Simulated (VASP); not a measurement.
The system is CuF.

```
Cu F
1.0
     2.47101    0.00000    0.00000
     0.00000    2.47101    0.00000
     0.00000    0.00000    3.41650
Cu F
1 1
Cartesian
  0.0000 0.0000 0.0000
  1.2355 1.2355 1.7083
```

The cell was built by a generator and needn't be a form met in nature.

```yaml
Program: VASP 6.6.1
Task: relaxation of cell and atoms
Functional: r2SCAN
Dispersion: D4
Potentials_or_basis: VASP PAW PBE potentials, release 64 (Cu, F)
Cutoff: 600 eV
k_mesh: 11 × 11 × 8
Occupations: gaussian, width 0.05 eV
Spin: no spin polarisation
```

At the start: pressure -3.3 GPa; volume 10.43 Å³/atom.

How do energy, volume and symmetry change on relaxing?

Over 11 steps the energy falls by 130.3 meV/atom and the volume is 10.17 Å³/atom (-2.5 %); space group Pm-3m (No. 221, to 0.05 Å).

Step by step:
| step | energy change (eV) | largest force (eV/Å) | pressure (GPa) | volume (Å³) |
| --- | --- | --- | --- | --- |
| 1 | 0.0000 | 0.0000 | -3.28 | 20.86 |
| 2 | -0.1494 | 0.0000 | 0.57 | 20.18 |
| 3 | -0.2004 | 0.0000 | 4.63 | 19.62 |
| 4 | -0.1695 | 0.0000 | 15.85 | 18.36 |
| 5 | -0.2077 | 0.0000 | 8.86 | 19.09 |
| 6 | -0.2553 | 0.0000 | -1.57 | 20.63 |
| 7 | -0.2555 | 0.0000 | -1.01 | 20.53 |
| 8 | -0.2580 | 0.0000 | -0.71 | 20.48 |
| 9 | -0.2602 | 0.0000 | -0.28 | 20.39 |
| 10 | -0.2581 | 0.0000 | 0.78 | 20.20 |
| 11 | -0.2606 | 0.0000 | -0.05 | 20.34 |

Final structure:
```yaml
crystal:
  lattice:
    - [2.72072, 0.00000, 0.00000]
    - [0.00000, 2.72072, 0.00000]
    - [0.00000, 0.00000, 2.74842]
  atoms:
    - { symbol: Cu, position: [0.00000, 0.00000, 0.00000] }
    - { symbol: F, position: [0.50000, 0.50000, 0.50000] }
```

Caveat: the PAW data sets were made with another functional, which shifts forces and pressure a little; the run has no spin polarisation; pairwise dispersion overbinds metals, which lowers pressure and volume.

Run time: the r2SCAN+D4 cell relaxation behind this (2 atoms in its input) took 10 min on one MPI rank of Intel Xeon Platinum 8559C (Emerald Rapids). Launch command: `mpirun -np 1 vasp_std > vasp.out`. The host was shared, so the time is rough.
